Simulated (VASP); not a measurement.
Level of theory: AM05 GGA, VASP's PBE PAW potentials (set 64) (plane waves; VASP 6.6.1).

A VASP calculation is set up with these files.

POSCAR:
```
Cd
5.5042880
  0.2701376285  -0.4678921512   0.0000000000
  0.2701376285   0.4678921512   0.0000000000
  0.0000000000   0.0000000000   0.9999999336
Cd
2
direct
  0.3333330000   0.6666670000   0.2500000000
  0.6666670000   0.3333330000   0.7500000000
```

**KPOINTS**
```
k-points along high-symmetry lines
10
Line-mode
Reciprocal
  0.000000   0.000000   0.000000 ! GAMMA
 -0.000000   0.500000   0.000000 ! M

 -0.000000   0.500000   0.000000 ! M
 -0.333333   0.666667   0.000000 ! K

 -0.333333   0.666667   0.000000 ! K
  0.000000   0.000000   0.000000 ! GAMMA

  0.000000   0.000000   0.000000 ! GAMMA
  0.000000   0.000000   0.500000 ! A

  0.000000   0.000000   0.500000 ! A
 -0.000000   0.500000   0.500000 ! L

 -0.000000   0.500000   0.500000 ! L
 -0.333333   0.666667   0.500000 ! H

 -0.333333   0.666667   0.500000 ! H
  0.000000   0.000000   0.500000 ! A

 -0.000000   0.500000   0.500000 ! L
 -0.000000   0.500000   0.000000 ! M

 -0.333333   0.666667   0.500000 ! H
 -0.333333   0.666667   0.000000 ! K
```

INCAR:
```
ENCUT = 520   # plane-wave cut-off (eV)
GGA = AM
LREAL = .False.   # projection in real space or not
SYSTEM = Cd
LMAXMIX = 4
LWAVE = .False.
NELM = 100
LORBIT = 11   # lm-projected
LASPH = .True.   # aspherical one-centre terms
ICHARG = 11   # fixed density
LCHARG = .False.
EDIFF = 1E-7
PREC = Accurate
ALGO = Normal
ISMEAR = 0
SIGMA = 0.05   # width (eV)
```

POTCAR, in this order: Cd (PBE.64 set). Program: vasp_std. Read from the step before: CHGCAR.

What VASP printed:

File OSZICAR:
```
       N       E                     dE             d eps       ncg     rms          rms(c)
DAV:   1     0.168245752755E+03    0.16825E+03   -0.13628E+04  2880   0.152E+03
DAV:   2     0.246059328518E+01   -0.16579E+03   -0.16146E+03  3008   0.375E+02
DAV:   3    -0.885192103668E+00   -0.33458E+01   -0.33351E+01  3552   0.634E+01
DAV:   4    -0.888775142036E+00   -0.35830E-02   -0.35829E-02  3400   0.185E+00
DAV:   5    -0.888785943236E+00   -0.10801E-04   -0.10801E-04  3576   0.940E-02
DAV:   6    -0.888785996572E+00   -0.53336E-07   -0.53180E-07  3472   0.580E-03
   1 F= -.88878600E+00 E0= -.88702414E+00  d E =-.352370E-02
```

### OUTCAR
```
 val. band max:        3.0993396573   @ k =  -0.0370   0.5185   0.5000

 cond. band min:       3.1331560051   @ k =  -0.2222   0.4444   0.0000



 k-point     1 :       0.0000    0.0000    0.0000
  band No.  band energies     occupation
      1      -6.9222      2.00000
      2      -6.6113      2.00000
      3      -6.2495      2.00000
      4      -6.2495      2.00000
      5      -6.1895      2.00000
      6      -6.1895      2.00000
      7      -6.0557      2.00000
      8      -5.7374      2.00000
      9      -5.7374      2.00000
     10      -5.4453      2.00000
     11      -5.4453      2.00000
     12      -0.1188      2.00000
     13       0.2056      2.00000
     14      14.2045      0.00000
     15      17.3352      0.00000
     16      17.8354      0.00000

 k-point     2 :       0.0000    0.0556    0.0000
  band No.  band energies     occupation
      1      -6.8891      2.00000
      2      -6.5770      2.00000
      3      -6.2625      2.00000
      4      -6.2203      2.00000
      5      -6.2020      2.00000
      6      -6.1615      2.00000
      7      -5.9921      2.00000
      8      -5.7610      2.00000
      9      -5.7484      2.00000
     10      -5.4904      2.00000
     11      -5.4440      2.00000
     12       0.0078      2.00000
     13       0.2489      2.00000
     14      14.3080      0.00000
     15      16.2369      0.00000
     16      17.1251      0.00000

 k-point     3 :       0.0000    0.1111    0.0000
  band No.  band energies     occupation
      1      -6.8040      2.00000
      2      -6.5083      2.00000
      3      -6.2943      2.00000
      4      -6.2261      2.00000
      5      -6.1353      2.00000
      6      -6.0800      2.00000
      7      -5.8355      2.00000
      8      -5.7788      2.00000
      9      -5.7750      2.00000
     10      -5.6037      2.00000
     11      -5.4416      2.00000
     12       0.3711      2.00000
     13       0.3839      2.00000
     14      14.1374      0.00000
...
```

The density is held fixed in this step, so its total energy and stress have no physical meaning.

The crystal is Cd in the hcp structure, a metal. The "val. band max" and "cond. band min" lines only give the highest filled and lowest empty levels among the k-points of the path, so their difference is no band gap. It was relaxed first.
